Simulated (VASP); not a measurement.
# ThOs2 (Fd-3m) in VASP: single point with PBEsol

Aim: the single point of ThOs2 with PBEsol.

All numbers are computed with VASP 6.6.1; they aren't measurements. Logs are shortened: lines on timing, memory, paths and dates and some standing lists are left out, and cuts for length are marked.

## (1) The cell of the first run

It takes space group Fd-3m (No. 227, cubic). Conventional cell: a = 7.951 Å, b = 7.951 Å, c = 7.951 Å, α = 90.00°, β = 90.00°, γ = 90.00°. Within 4.3 Å of Th (site symmetry -43m) lie 12 Os at 3.30 Å and 4 Th at 3.44 Å. Within 3.7 Å of Os (site symmetry -3m) lie 6 Os at 2.81 Å and 6 Th at 3.30 Å.

## (2) Single point, PBEsol

INCAR

```
  ALGO = Normal
  EDIFF = 1E-6
  ENCUT = 520
  GGA = PS
  ISIF = 2
  ISMEAR = 0
  LASPH = True
  LCHARG = False
  LREAL = False
  LWAVE = False
  NBANDS = 37
  NELM = 100
  PREC = Accurate
  SIGMA = 0.05
```

KPOINTS

```
k-points
0
Gamma
  6 6 6
```

POSCAR

```
ThOs2
1.0
    0.0000000000      3.9753209496      3.9753209496
    3.9753209496      0.0000000000      3.9753209496
    3.9753209496      3.9753209496      0.0000000000
Th Os
2 4
Direct
    0.7500000000      0.7500000000      0.7500000000
    0.5000000000      0.5000000000      0.5000000000
    0.1250000000      0.1250000000      0.1250000000
    0.6250000000      0.1250000000      0.1250000000
    0.1250000000      0.6250000000      0.1250000000
    0.1250000000      0.1250000000      0.6250000000
```

Potentials or basis: VASP PAW PBE potentials, release 64 (Th, Os).

On the command line:

```
$ cat potpaw_PBE.64/Th/POTCAR potpaw_PBE.64/Os/POTCAR > POTCAR
$ mpirun -np 1 vasp_std > vasp.out
```

OUTCAR:

```text
EDIFF = 1E-6
   ENCUT = 520
   GGA = PS
   ISIF = 2
   ISMEAR = 0
   LASPH = True
   LREAL = False
   NELM = 100
   PREC = Accurate

 ion  position               nearest neighbor table
   1  0.750  0.750  0.750-   4 3.30   5 3.30   6 3.30   3 3.30   4 3.30   5 3.30   3 3.30   4 3.30
                             6 3.30   3 3.30   5 3.30   6 3.30   2 3.44   2 3.44   2 3.44   2 3.44
   2  0.500  0.500  0.500-   3 3.30   5 3.30   6 3.30   3 3.30   4 3.30   6 3.30   3 3.30   4 3.30
                             5 3.30   4 3.30   5 3.30   6 3.30   1 3.44   1 3.44   1 3.44   1 3.44
   3  0.125  0.125  0.125-   4 2.81   5 2.81   6 2.81   6 2.81   5 2.81   4 2.81   2 3.30   1 3.30
                             2 3.30   1 3.30   2 3.30   1 3.30
   4  0.625  0.125  0.125-   3 2.81   6 2.81   5 2.81   3 2.81   5 2.81   6 2.81   1 3.30   2 3.30
                             1 3.30   2 3.30   1 3.30   2 3.30
   5  0.125  0.625  0.125-   3 2.81   6 2.81   3 2.81   4 2.81   6 2.81   4 2.81   1 3.30   1 3.30
                             2 3.30   1 3.30   2 3.30   2 3.30
   6  0.125  0.125  0.625-   3 2.81   3 2.81   4 2.81   5 2.81   5 2.81   4 2.81   1 3.30   2 3.30
                             2 3.30   1 3.30   2 3.30   1 3.30

  LATTYP: Found a face centered cubic cell.
 ALAT       =     7.9506418992

  Lattice vectors:

 A1 = (   0.0000000000,   3.9753209496,   3.9753209496)
 A2 = (   3.9753209496,   0.0000000000,   3.9753209496)
 A3 = (   3.9753209496,   3.9753209496,   0.0000000000)

Analysis of symmetry for initial positions (statically):
=====================================================================
 Subroutine PRICEL returns:
 Original cell was already a primitive cell.

 Routine SETGRP: Setting up the symmetry group for a
 face centered cubic supercell.

 Subroutine GETGRP returns: Found 48 space group operations
 (whereof 24 operations were pure point group operations)
 out of a pool of 48 trial point group operations.

The static configuration has the point symmetry T_d .
 The point group associated with its full space group is O_h .

Analysis of symmetry for dynamics (positions and initial velocities):
=====================================================================
 Subroutine PRICEL returns:
 Original cell was already a primitive cell.

 Routine SETGRP: Setting up the symmetry group for a
 face centered cubic supercell.

 Subroutine GETGRP returns: Found 48 space group operations
 (whereof 24 operations were pure point group operations)
 out of a pool of 48 trial point group operations.

The dynamic configuration has the point symmetry T_d .
 The point group associated with its full space group is O_h .

 Subroutine INISYM returns: Found 48 space group operations
 (whereof 24 operations are pure point group operations),
 and found     1 'primitive' translations

----------------------------------------------------------------------------------------

                                     Primitive cell

  volume of cell :     125.6454

  direct lattice vectors                    reciprocal lattice vectors
     0.000000000  3.975320950  3.975320950    -0.125776008  0.125776008  0.125776008
     3.975320950  0.000000000  3.975320950     0.125776008 -0.125776008  0.125776008
     3.975320950  3.975320950  0.000000000     0.125776008  0.125776008 -0.125776008

  length of vectors
     5.621952802  5.621952802  5.621952802     0.217850436  0.217850436  0.217850436

  position of ions in fractional coordinates (direct lattice)
     0.750000000  0.750000000  0.750000000
     0.500000000  0.500000000  0.500000000
     0.125000000  0.125000000  0.125000000
     0.625000000  0.125000000  0.125000000
     0.125000000  0.625000000  0.125000000
     0.125000000  0.125000000  0.625000000

  ion indices of the primitive-cell ions
   primitive index   ion index
                 1           1
                 2           2
                 3           3
                 4           4
                 5           5
                 6           6

----------------------------------------------------------------------------------------

 KPOINTS: k-points

Automatic generation of k-mesh.
 Grid dimensions read from file:
 generate k-points for:    6    6    6

 Generating k-lattice:

  Cartesian coordinates                     Fractional coordinates (reciprocal lattice)
    -0.020962668  0.020962668  0.020962668     0.166666667  0.000000000  0.000000000
     0.020962668 -0.020962668  0.020962668     0.000000000  0.166666667  0.000000000
     0.020962668  0.020962668 -0.020962668     0.000000000  0.000000000  0.166666667

  Length of vectors
     0.036308406  0.036308406  0.036308406

  Shift w.r.t. Gamma in fractional coordinates (k-lattice)
     0.000000000  0.000000000  0.000000000

 Subroutine IBZKPT returns following result:
 ===========================================

 Found     16 irreducible k-points:

 Following reciprocal coordinates:
            Coordinates               Weight
  0.000000  0.000000  0.000000      1.000000
  0.166667  0.000000  0.000000      8.000000
  0.333333  0.000000  0.000000      8.000000
  0.500000  0.000000  0.000000      4.000000
  0.166667  0.166667  0.000000      6.000000
  0.333333  0.166667  0.000000     24.000000
[... 8 lines left out ...]
 -0.333333  0.333333  0.166667     24.000000
 -0.333333  0.500000  0.166667     12.000000
   k-points           NKPTS =     16   k-points in BZ     NKDIM =     16   number of bands    NBANDS=     37
   number of dos      NEDOS =    301   number of ions     NIONS =      6
   total plane-waves  NPLWV =  74088
   dimension x,y,z NGX =    42 NGY =   42 NGZ =   42
   dimension x,y,z NGXF=    84 NGYF=   84 NGZF=   84
   ions per type =               2   4
   NGX,Y,Z   is equivalent  to a cutoff of  12.42, 12.42, 12.42 a.u.
   NGXF,Y,Z  is equivalent  to a cutoff of  24.84, 24.84, 24.84 a.u.
 SYSTEM =  unknown system
   PREC   = accura    normal or accurate (medium, high low for compatibility)
   ISTART =      0    job   : 0-new  1-cont  2-samecut
   ICHARG =      2    charge: 1-file 2-atom 10-const
   ISPIN  =      1    spin polarized calculation?
   LNONCOLLINEAR =      F non collinear calculations
   LSORBIT =      F    spin-orbit coupling
   LASPH  =      T    aspherical Exc in radial PAW
   ENCUT  =  520.0 eV  38.22 Ry    6.18 a.u.  10.45 10.45 10.45*2*pi/ulx,y,z
   NELM   =    100;   NELMIN=  2; NELMDL= -5     # of ELM steps
   EDIFF  = 0.1E-05   stopping-criterion for ELM
   LREAL  =      F    real-space projection
   EDIFFG = 0.1E-04   stopping-criterion for IOM
   NSW    =      0    number of steps for IOM
   IBRION =     -1    ionic relax: 0-MD 1-quasi-New 2-CG
   NFREE  =      0    steps in history (QN), initial steepest desc. (CG)
   ISIF   =      2    stress and relaxation
   ISYM   =      2    0-nonsym 1-usesym 2-fastsym
   POTIM  = 0.5000    time-step for ionic-motion
   TEBEG  =    0.0;   TEEND  =   0.0 temperature during run
   PSTRESS=    0.0 pullay stress
   NELECT =      56.0000    total number of electrons
   NUPDOWN=      -1.0000    fix difference up-down
   EMIN   =  10.00;   EMAX   =-10.00  energy-range for DOS
   EFERMI =   0.00;   METHOD = LEGACY
   ISMEAR =     0;   SIGMA  =   0.05  broadening in eV -4-tet -1-fermi 0-gaus
   EFERMI_NEDOS =   21; number of points for ismear=-14 and -15
   IALGO  =     38    algorithm
   IMIX   =      4    mixing-type and parameters
     AMIX     =   0.40;   BMIX     =  1.00
     AMIX_MAG =   1.60;   BMIX_MAG =  1.00
  volume/ion in A,a.u.               =      20.94       141.32
  Fermi-wavevector in a.u.,A,eV,Ry     =   1.250514  2.363129 21.276599  1.563786
  Thomas-Fermi vector in A             =   2.384505
   LORBIT       =      0    0 simple, 1 ext, 2 COOP (PROOUT), +10 PAW based schemes
   GGA     = PS    functional components
   LHFCALC =     F    Hartree Fock is set to
   AEXX    =    0.0000 exact exchange contribution
   IVDW    =     0    specifies the selected vdW correction
   LEPSILON=     F    determine dielectric tensor
   LRPA    =     F    only Hartree local field effects (RPA)
 non-spin polarized calculation
 Gauss-broadening in eV      SIGMA  =   0.05
  energy-cutoff  :      520.00
  volume of cell :      125.65
 maximum number of plane-waves:      3402
 NGX is ok and might be reduce to    42
   NGX = 21   NGY = 21   NGZ = 21

 number of electron      56.0000005 magnetization

 Free energy of the ion-electron system (eV)
  ---------------------------------------------------
  ext. energy  EPLUGINS =         0.00000000
  ---------------------------------------------------
  free energy    TOTEN  =       -65.48163672 eV

  energy without entropy =      -65.47190669  energy(sigma->0) =      -65.47677171

 E-fermi :   7.4751     XC(G=0): -12.3247

 val. band max:        7.4451859951   @ k =   0.1667   0.1667   0.0000
 cond. band min:       7.4754368120   @ k =   0.3333   0.0000   0.0000
 fundamental gap:      0.0302508169
 Fermi energy:         7.4751449354

 k-point     1 :       0.0000    0.0000    0.0000
  band No.  band energies     occupation
      1     -31.8300      2.00000
      2     -31.5917      2.00000
      3     -10.2363      2.00000
      4     -10.2363      2.00000
      5     -10.2363      2.00000
      6      -9.3389      2.00000
[... 29 lines left out ...]
     36       9.4113      0.00000
     37       9.5249      0.00000

 k-point     2 :       0.1667    0.0000    0.0000
  band No.  band energies     occupation
      1     -31.8180      2.00000
      2     -31.6037      2.00000
      3     -10.2545      2.00000
      4     -10.2545      2.00000
      5     -10.2265      2.00000
      6      -9.3705      2.00000
[... 29 lines left out ...]
     36       9.5929      0.00000
     37       9.7740      0.00000
[... 518 lines left out ...]
     36       9.3829      0.00000
     37       9.8867      0.00000

 k-point    16 :      -0.3333    0.5000    0.1667
  band No.  band energies     occupation
      1     -31.7110      2.00000
      2     -31.7110      2.00000
      3     -10.4358      2.00000
      4     -10.4358      2.00000
      5      -9.8033      2.00000
      6      -9.8033      2.00000
[... 29 lines left out ...]
     36       9.5417      0.00000
     37       9.7847      0.00000

------------------------ aborting loop because EDIFF is reached ----------------------------------------

  FORCE on cell =-STRESS in cart. coord.  units (eV):
  Direction    XX          YY          ZZ          XY          YZ          ZX
  --------------------------------------------------------------------------------------
  -------------------------------------------------------------------------------------
  Total      -16.8681859    -16.8681859    -16.8681859      0.0000000      0.0000000     -0.0000000
  in kB     -215.0960190   -215.0960190   -215.0960190      0.0000000      0.0000000     -0.0000000
  external PRESSURE =    -215.0960190 kB  Pullay stress =       0.0000000 kB

 VOLUME and BASIS-vectors are now :
 -----------------------------------------------------------------------------
  energy-cutoff  :      520.00
  volume of cell :      125.65
      direct lattice vectors                 reciprocal lattice vectors
     0.000000000  3.975320950  3.975320950    -0.125776008  0.125776008  0.125776008
     3.975320950  0.000000000  3.975320950     0.125776008 -0.125776008  0.125776008
     3.975320950  3.975320950  0.000000000     0.125776008  0.125776008 -0.125776008

 POSITION                                       TOTAL-FORCE (eV/Angst)
 -----------------------------------------------------------------------------------
      5.96298      5.96298      5.96298        -0.000000     -0.000000      0.000000
      3.97532      3.97532      3.97532         0.000000      0.000000     -0.000000
      0.99383      0.99383      0.99383         0.000000     -0.000000     -0.000000
      0.99383      2.98149      2.98149         0.000000     -0.000000     -0.000000
      2.98149      0.99383      2.98149         0.000000     -0.000000     -0.000000
      2.98149      2.98149      0.99383         0.000000     -0.000000     -0.000000
 -----------------------------------------------------------------------------------
    total drift:                               -0.000000     -0.000000      0.000000

  FREE ENERGIE OF THE ION-ELECTRON SYSTEM (eV)
  ---------------------------------------------------
  free  energy   TOTEN  =       -65.4816367180 eV

  energy  without entropy=      -65.4719066925  energy(sigma->0) =      -65.47677171
```

Wall time 2 min (1 thread of Intel Xeon Platinum 8259CL at 2.50GHz (Skylake/Cascade Lake), shared host); peak memory 0.3 GiB.

What came out:

- Free energy: -65.4816 eV
- Pressure: -21.5 GPa
- Band gap on the k mesh: zero (bands 28 and 29 overlap by 0.31 eV)

Caveat: the cell stands under tension; the PAW data sets were made with another functional, which shifts forces and pressure a little; spin-orbit coupling is left out, which moves the levels of the heavy elements.

The gap in the log of VASP goes by the Fermi energy; the results here count the filled bands.